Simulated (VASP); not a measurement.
Write the native input for VASP 6.6.1 that does the following.

| Property | Result |
| --- | --- |
| Task | single point |
| Functional | PBE |
| Potentials or basis | VASP PAW PBE potentials, release 64 (Sr_sv, Sn_d, H, B) |
| Cutoff | 520 eV |
| k mesh | 5 × 5 × 4 |
| Occupations | fermi-dirac, width 0.1 eV |
| Spin | non-collinear spin, zero start, spin-orbit coupling |
| Starting moments | [[0.0, 0.0, 0.0], [0.0, 0.0, 0.0], [0.0, 0.0, 0.0], [0.0, 0.0, 0.0]] μB |
| Dipole correction | no |
| Further INCAR settings | ALGO = Normal; EDIFF = 1e-06; NBANDS = 42 |

The structure of SrSnBH lies in POSCAR:

```
SrSnBH
1.0
    4.2960660000      0.0000000000      0.0000000000
   -2.1480330000      3.7205070000      0.0000000000
    0.0000000000      0.0000000000      4.9748470000
Sr Sn H B
1 1 1 1
Direct
    0.0000000000      0.0000000000      0.0000000000
    0.3333000000      0.6667000000      0.4521000000
    0.6667000000      0.3333000000      0.9366000000
    0.6667000000      0.3333000000      0.6006000000
```

The cell was built by a generator and needn't be a form met in nature.

The input as run:

INCAR

```
PREC = Accurate
ENCUT = 520
EDIFF = 1E-6
ISMEAR = -1
SIGMA = 0.1
LREAL = F
LASPH = T
NELM = 150
ALGO = Normal
ISIF = 2
LWAVE = F
LCHARG = T
MAGMOM = 0 0 0 0 0 0 0 0 0 0 0 0
LORBIT = 11
LSORBIT = T
GGA_COMPAT = F
LORBMOM = T
GGA = PE
LVHAR = T
NBANDS = 42
```

KPOINTS

```
regular mesh
0
Gamma
  5 5 4
```

Potentials or basis: VASP PAW PBE potentials, release 64 (Sr_sv, Sn_d, H, B).

Command:

```sh
$ cat potpaw_PBE.64/Sr_sv/POTCAR potpaw_PBE.64/Sn_d/POTCAR potpaw_PBE.64/H/POTCAR potpaw_PBE.64/B/POTCAR > POTCAR
$ mpirun -np 1 vasp_ncl > vasp.out
```

Results of the run:

```json
{
  "Pressure": "-6.9 GPa",
  "Largest force": "1.715 eV/Å",
  "Net moment": "0.00 μB per cell",
  "Valence electrons inside the program's atomic spheres": "Sr 8.02; Sn 12.30; H 0.51; B 1.50"
}
```

Caveat: forces of over 1 eV/Å show positions far from the minimum, so gaps and moduli don't describe the material at rest.

Wall time 4.4 min on 1 thread of AMD EPYC 9R45 96-Core Processor (Zen 5) (shared host), peak memory 0.52 GiB.
